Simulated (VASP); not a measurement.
Level of theory: PBEsol GGA, VASP's PBE PAW potentials (set 64) (plane waves; VASP).

VASP ran on this input.

**INCAR**
```
ALGO  =  Normal
EDIFF  =  1E-7
ENCUT  =  400
GGA  =  PS
ICHARG  =  11
ISMEAR  =  0
LASPH  =  T
LCHARG  =  F
LMAXMIX  =  6
LORBIT  =  11
LREAL  =  F
LWAVE  =  F
NELM  =  100
PREC  =  Accurate
SIGMA  =  0.05
SYSTEM  =  TaGe
```

### KPOINTS
```
k-points along high-symmetry lines
10
Line-mode
Reciprocal
  0.000000   0.000000   0.000000 ! GAMMA
  0.500000   0.000000   0.000000 ! M

  0.500000   0.000000   0.000000 ! M
  0.333333   0.333333   0.000000 ! K

  0.333333   0.333333   0.000000 ! K
  0.000000   0.000000   0.000000 ! GAMMA

  0.000000   0.000000   0.000000 ! GAMMA
  0.000000   0.000000   0.500000 ! A

  0.000000   0.000000   0.500000 ! A
  0.500000   0.000000   0.500000 ! L

  0.500000   0.000000   0.500000 ! L
  0.333333   0.333333   0.500000 ! H

  0.333333   0.333333   0.500000 ! H
  0.000000   0.000000   0.500000 ! A

  0.500000   0.000000   0.500000 ! L
  0.500000   0.000000   0.000000 ! M

  0.333333   0.333333   0.500000 ! H
  0.333333   0.333333   0.000000 ! K
```

### POSCAR
```
TaGe
1
    3.0469237732     0.0000000000     0.0000000000
   -1.5234618866     2.6387133617     0.0000000000
    0.0000000000     0.0000000000     8.1812727716
Ta Ge
2 2
Direct
  0.0000000000   0.0000000000   0.0000000000
  0.0000000000   0.0000000000   0.5000000000
  0.3333330000   0.6666670000   0.2500000000
  0.6666670000   0.3333330000   0.7500000000
```

POTCAR, in this order: Ta_pv Ge_d (PBE.64 set). Program: vasp_std. Read from the step before: CHGCAR.

Output of the run:

### OSZICAR
```
       N       E                     dE             d eps       ncg     rms          rms(c)
DAV:   1     0.421515356244E+03    0.42152E+03   -0.22773E+04  6686   0.349E+03
DAV:   2     0.202953913055E+02   -0.40122E+03   -0.39181E+03  5432   0.708E+02
DAV:   3    -0.338825952712E+02   -0.54178E+02   -0.52691E+02  6298   0.176E+02
DAV:   4    -0.362717395051E+02   -0.23891E+01   -0.23402E+01  6464   0.382E+01
DAV:   5    -0.363403287029E+02   -0.68589E-01   -0.68436E-01  6640   0.650E+00
DAV:   6    -0.363420218066E+02   -0.16931E-02   -0.16927E-02  6590   0.888E-01
DAV:   7    -0.363420681902E+02   -0.46384E-04   -0.46383E-04  6688   0.160E-01
DAV:   8    -0.363420698897E+02   -0.16995E-05   -0.16995E-05  6588   0.297E-02
DAV:   9    -0.363420699758E+02   -0.86062E-07   -0.85031E-07  5970   0.673E-03
   1 F= -.36342070E+02 E0= -.36338556E+02  d E =-.702722E-02
```

**OUTCAR**
```
 val. band max:        7.4799111601   @ k =   0.0000   0.0000   0.5000

 cond. band min:       7.5062699610   @ k =   0.1481   0.1481   0.0000



 k-point     1 :       0.0000    0.0000    0.0000
  band No.  band energies     occupation
      1     -27.2219      2.00000
      2     -27.1825      2.00000
      3     -26.6205      2.00000
      4     -26.6205      2.00000
      5     -26.6198      2.00000
      6     -26.6198      2.00000
      7     -17.0629      2.00000
      8     -17.0629      2.00000
      9     -17.0592      2.00000
     10     -17.0592      2.00000
     11     -16.9787      2.00000
     12     -16.9732      2.00000
     13     -16.9687      2.00000
     14     -16.9687      2.00000
     15     -16.9613      2.00000
     16     -16.9613      2.00000
     17      -5.2902      2.00000
     18      -3.6079      2.00000
     19      -0.3802      2.00000
     20       3.3567      2.00000
     21       5.2797      2.00000
     22       6.5658      2.00000
     23       7.2479      2.00000
     24       7.2479      2.00000
     25       7.7282      0.00000
     26       7.7282      0.00000
     27       9.3483      0.00000
     28       9.3483      0.00000
     29      10.0881      0.00000
     30      10.0881      0.00000

 k-point     2 :       0.0556    0.0000    0.0000
  band No.  band energies     occupation
      1     -27.2184      2.00000
      2     -27.1795      2.00000
      3     -26.6415      2.00000
      4     -26.6405      2.00000
      5     -26.6252      2.00000
      6     -26.6246      2.00000
      7     -17.0632      2.00000
      8     -17.0606      2.00000
      9     -17.0598      2.00000
     10     -17.0569      2.00000
     11     -16.9770      2.00000
     12     -16.9719      2.00000
     13     -16.9695      2.00000
     14     -16.9691      2.00000
     15     -16.9630      2.00000
     16     -16.9616      2.00000
     17      -5.2151      2.00000
     18      -3.5645      2.00000
     19      -0.2764      2.00000
...
```

TaGe is a metal here: the number of filled bands changes along the path (24 at Γ, 25 at M). The "val. band max" and "cond. band min" lines therefore give only the highest filled and lowest empty levels on the path, not the edges of a gap.

The density is held fixed in this step, so its total energy and stress have no physical meaning. Unless said otherwise, spin-orbit coupling is left out, though it shifts the bands of the heavy elements here.

The structure was generated: TaGe was put into the NiAs type (P6_3/mmc), which need not be its known phase. It was relaxed first, which changed the volume by -23 %.
